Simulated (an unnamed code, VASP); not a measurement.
# SnS2 (1T-SnS2 monolayer): VASP beside the unnamed code, part 2 of 2

Aim: how closely do two programs agree when they are given the same cell, functional and k mesh?

VASP 6.6.1 and the unnamed code.

So far: Set-up; the unnamed code: band structure, PBE with D3(BJ), spin-orbit coupling; VASP: band structure, PBE with D3(BJ), spin-orbit coupling.

## (3) VASP: band structure, PBE with D3(BJ), spin-orbit coupling (continued)

Level of this step: PBE with D3(BJ), spin-orbit coupling; plane waves and PAW (Sn, S) (VASP).

Numbers of over 12 decimals in the logs are rounded to 6 here.

Parts of OUTCAR (step 3):

```text
ion  position               nearest neighbor table
   1  0.000  0.000  0.500-   2 2.58   3 2.58   2 2.58   3 2.58   3 2.58   2 2.58
   2  0.333  0.667  0.433-   1 2.58   1 2.58   1 2.58
   3  0.667  0.333  0.567-   1 2.58   1 2.58   1 2.58

  LATTYP: Found a hexagonal cell.
 ALAT       =     3.6605172481
 C/A-ratio  =     6.0100795895

 Subroutine GETGRP returns: Found 12 space group operations
 (whereof 12 operations were pure point group operations)

The static configuration has the point symmetry D_3d.

 Found     12 irreducible k-points:

   k-points           NKPTS =     12   k-points in BZ     NKDIM =     12   number of bands    NBANDS=     28

   dimension x,y,z NGX =    18 NGY =   18 NGZ =  108
   dimension x,y,z NGXF=    36 NGYF=   36 NGZF=  216

   ENCUT  =  350.0 eV  25.72 Ry    5.07 a.u.   5.58  5.58 33.56*2*pi/ulx,y,z

   NELECT =      16.0000    total number of electrons

 k-points in reciprocal lattice and weights: Automatic mesh
   0.00000000  0.00000000  0.00000000       0.012
   0.11111111  0.00000000  0.00000000       0.074
   0.22222222  0.00000000  0.00000000       0.074
   0.33333333 -0.00000000  0.00000000       0.074
   0.44444444  0.00000000  0.00000000       0.074
   0.11111111  0.11111111  0.00000000       0.074
   0.22222222  0.11111111  0.00000000       0.148
   0.33333333  0.11111111  0.00000000       0.148
   0.44444444  0.11111111  0.00000000       0.074
   0.22222222  0.22222222  0.00000000       0.074
   0.33333333  0.22222222  0.00000000       0.148
   0.33333333  0.33333333  0.00000000       0.025

 dipolmoment           0.000000      0.000000     -0.000000 electrons x Angstroem

 average (electrostatic) potential at core
       1 -52.6864       2 -94.3017       3 -94.3017

 E-fermi :  -3.8769

 k-point     1 :       0.0000    0.0000    0.0000
  band No.  band energies     occupation
    ...
     12      -4.4289      1.00000
     13      -4.1481      1.00000
     14      -4.1481      1.00000
     15      -4.0987      1.00000
     16      -4.0987      1.00000
     17      -1.5617      0.00000
     18      -1.5617      0.00000
     19      -0.1883      0.00000
     20      -0.1883      0.00000
     21       1.2777      0.00000
    ...

 k-point     2 :       0.1111    0.0000    0.0000
  band No.  band energies     occupation
    ...
     12      -4.8094      1.00000
     13      -4.6223      1.00000
     14      -4.6223      1.00000
     15      -4.0356      1.00000
     16      -4.0356      1.00000
     17      -1.1378      0.00000
     18      -1.1378      0.00000
     19       0.3988      0.00000
     20       0.3988      0.00000
     21       1.2777      0.00000
    ...

 k-point     3 :       0.2222    0.0000    0.0000
  band No.  band energies     occupation
    ...
     12      -5.4179      1.00000
     13      -4.7048      1.00000
     14      -4.7048      1.00000
     15      -4.0752      1.00000
     16      -4.0752      1.00000
     17      -1.2624      0.00000
     18      -1.2624      0.00000
     19       0.8275      0.00000
     20       0.8275      0.00000
     21       2.0231      0.00000
    ...

 Edisp (eV)   -0.69788

  Total      -0.02560    -0.02560    -0.02069    -0.00000    -0.00000     0.00000
  in kB      -0.16063    -0.16063    -0.12985    -0.00000    -0.00000     0.00000
  external pressure =       -0.15 kB  Pullay stress =        0.00 kB

  energy-cutoff  :      350.00
  volume of cell :      255.29
      direct lattice vectors                 reciprocal lattice vectors
     3.660517248  0.000000000  0.000000000     0.273185436  0.157723685  0.000000000
    -1.830258624  3.170100928  0.000000000     0.000000000  0.315447370  0.000000000
     0.000000000  0.000000000 22.000000000     0.000000000  0.000000000  0.045454545

 POSITION                                       TOTAL-FORCE (eV/Angst)
 -----------------------------------------------------------------------------------
      0.00000      0.00000     11.00000         0.000000      0.000000      0.000000
     -0.00000      2.11340      9.51546        -0.000000      0.000000      0.004202
      1.83026      1.05670     12.48454         0.000000     -0.000000     -0.004202
 -----------------------------------------------------------------------------------
    total drift:                                0.000000      0.000000     -0.000000

  FREE ENERGIE OF THE ION-ELECTRON SYSTEM (eV)
  ---------------------------------------------------
  free  energy   TOTEN  =       -13.9663140466 eV

  energy  without entropy=      -13.9663140466  energy(sigma->0) =      -13.96631405

 vacuum level on the upper side and lower side of the slab         2.654         2.654

 Spin-Orbit-Coupling matrix elements
 Ion:    1  E_soc:     -0.0498828
 Ion:    2  E_soc:     -0.0022120
 Ion:    3  E_soc:     -0.0022120

[... 3 further parts left out ...]
```

The data set Sn keeps the semicore shell frozen, which is cheaper and a little less accurate.

## (4) Side by side

Known differences besides the potentials themselves: spin-orbit coupling enters by fully relativistic files in the unnamed code and inside the spheres in VASP; the data sets hold 26 valence electrons in the unnamed code (fully relativistic PAW (standard-fr) files) and 16 in VASP; the cutoff is 420 eV in the unnamed code and 350 eV in VASP (PREC = Normal). Total energies have different zeros and are not compared.

The two programs side by side:

```csv
quantity,unnamed code,VASP,difference
gap over the path points (eV),1.575,1.579,-0.004
```

Levels at points of the path, from each program's valence-band top (eV; 8 filled, then empty):

```csv
k (reciprocal lattice),unnamed code,VASP
0.000 0.000 0.000,-0.53 -0.53 -0.40 -0.40 -0.11 -0.11 -0.07 -0.07 2.45 2.45 3.83 3.83 5.28 5.28,-0.52 -0.52 -0.40 -0.40 -0.12 -0.12 -0.07 -0.07 2.47 2.47 3.84 3.84 5.31 5.31
0.038 0.000 0.000,-0.63 -0.63 -0.50 -0.50 -0.15 -0.15 -0.06 -0.06 2.53 2.53 3.93 3.93 5.28 5.28,-0.63 -0.63 -0.49 -0.49 -0.15 -0.15 -0.06 -0.06 2.55 2.55 3.94 3.94 5.30 5.30
0.077 0.000 0.000,-0.83 -0.83 -0.65 -0.65 -0.34 -0.34 -0.03 -0.03 2.71 2.71 4.17 4.17 5.26 5.26,-0.83 -0.83 -0.65 -0.65 -0.34 -0.34 -0.03 -0.03 2.73 2.73 4.19 4.19 5.28 5.28
0.154 0.000 0.000,-1.08 -1.08 -0.94 -0.94 -0.76 -0.76 0.00 0.00 2.97 2.97 4.61 4.61 5.53 5.53,-1.07 -1.07 -0.94 -0.94 -0.76 -0.76 0.00 0.00 2.98 2.98 4.63 4.63 5.55 5.55
0.192 0.000 0.000,-1.33 -1.33 -1.22 -1.22 -0.71 -0.71 -0.02 -0.02 2.90 2.90 4.74 4.74 5.84 5.84,-1.33 -1.33 -1.22 -1.22 -0.71 -0.71 -0.02 -0.02 2.91 2.91 4.77 4.77 5.86 5.86
0.269 0.000 0.000,-1.83 -1.83 -1.62 -1.62 -0.60 -0.60 -0.09 -0.09 2.48 2.48 4.93 4.93 6.18 6.18,-1.84 -1.84 -1.62 -1.62 -0.61 -0.61 -0.09 -0.09 2.49 2.49 4.95 4.95 6.20 6.20
0.308 0.000 0.000,-1.99 -1.99 -1.78 -1.78 -0.56 -0.56 -0.14 -0.14 2.24 2.24 4.94 4.94 6.19 6.19,-2.00 -2.00 -1.78 -1.78 -0.57 -0.57 -0.14 -0.14 2.25 2.25 4.96 4.96 6.21 6.21
0.346 0.000 0.000,-2.09 -2.09 -1.92 -1.92 -0.53 -0.53 -0.18 -0.18 2.02 2.02 4.91 4.91 6.16 6.16,-2.09 -2.09 -1.91 -1.91 -0.54 -0.54 -0.18 -0.18 2.02 2.02 4.93 4.93 6.17 6.17
0.423 0.000 0.000,-2.19 -2.19 -2.02 -2.02 -0.52 -0.52 -0.24 -0.24 1.69 1.69 4.81 4.81 6.14 6.14,-2.19 -2.19 -2.03 -2.03 -0.53 -0.53 -0.24 -0.24 1.69 1.69 4.83 4.83 6.16 6.16
0.462 0.000 0.000,-2.23 -2.23 -2.02 -2.02 -0.52 -0.52 -0.26 -0.26 1.60 1.60 4.77 4.77 6.19 6.19,-2.22 -2.22 -2.03 -2.03 -0.53 -0.53 -0.26 -0.26 1.61 1.61 4.79 4.79 6.21 6.21
```

At this near-relaxed geometry the largest component of a force difference is 10 meV/Å. Among the levels compared at these points, filled levels agree within 11 meV and empty ones within 27 meV.

## (5) Summary of results

| Property | Result |
| --- | --- |
| difference in gap over the path points (band structure, PBE with D3(BJ), spin-orbit coupling) | -0.0040 eV |

The difference in gap over the path points is -0.0040 eV (band structure, PBE with D3(BJ), spin-orbit coupling), within the 0.08 eV picked in this series as the mark of a large difference. 2 further runs of this series are not shown here. How closely two codes agree says nothing of how well the functional describes the real material.

Run times and hardware (SCF and bands, PBE+D3(BJ), spin-orbit, SnS2, 3 atoms, k-mesh 9×9×1), on shared hosts:

| program | cutoff | hardware | wall time |
| --- | --- | --- | --- |
| VASP | 350 eV | 4 MPI ranks of AMD EPYC 7R43 (Zen 3) | not given |
| unnamed code | 420 eV | 4 threads of Arm Neoverse V2 | 18 s |

[Lines on the potential files, build, host, timing and source positions are cut from VASP's logs without a mark.]

[Logs are printed without paths, hosts, clocks, repeated set-up lines and the standing remarks that a program may print on its own settings, such as how far it seeks lower states.]

[Hosts, paths, dates, database ids (printed as entryN), source tags and the programs' standing remarks are cut or masked in the printed files.]
